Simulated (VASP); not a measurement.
## NbZr3C4 (ordered alloy cell): computed properties

Level of theory: PBEsol GGA, VASP's PBE PAW potentials (set 64) (plane waves; VASP).

For NbZr3C4, the space group is R-3m (166). The cell is a = b = 3.2598 Å, c = 31.9693 Å, α = β = 90.00°, γ = 120.00° and the volume per atom comes out as 12.26 Å³/atom. The band gap (over mesh and band path) is none (metal, semimetal or under 0.01 eV) and the density is 7.02 g/cm³.

NbZr$_{3}$C$_{4}$ has the trigonal space group R-3m, hexagonal axes (No. 166), Pearson symbol hR8. Lattice parameters: a = b = 3.2598 Å, c = 31.9693 Å, α = β = 90.00°, γ = 120.00°. Zr1 on 6c is coordinated by 6 C at 2.314–2.333 Å and 3 Nb at 3.228 Å. Zr2 on 3a has 6 C at 2.322 Å (octahedral). C1 on 6c has 6 Zr at 2.314–2.322 Å (octahedral). C2 on 6c has 3 Nb at 2.256 Å and 3 Zr at 2.333 Å (octahedral). Nb on 3b sees 6 C at 2.256 Å and 6 Zr at 3.228 Å and 6 Nb at 3.260 Å. (Neighbours: up to the widest gap in distance over summed covalent radii, below 1.35, at either atom; cation-cation and far metal-metal contacts left out.)
(The calculation used a cell of 8 atoms; values per cell refer to that cell.)

The structure was generated: NbZr3C4 was put into an ordered model structure (R-3m), which need not be its known phase. It was relaxed first. Symmetry was kept, so distortions that lower it aren't found. The electron count is odd and the run is not spin-polarised, which forces a metal.
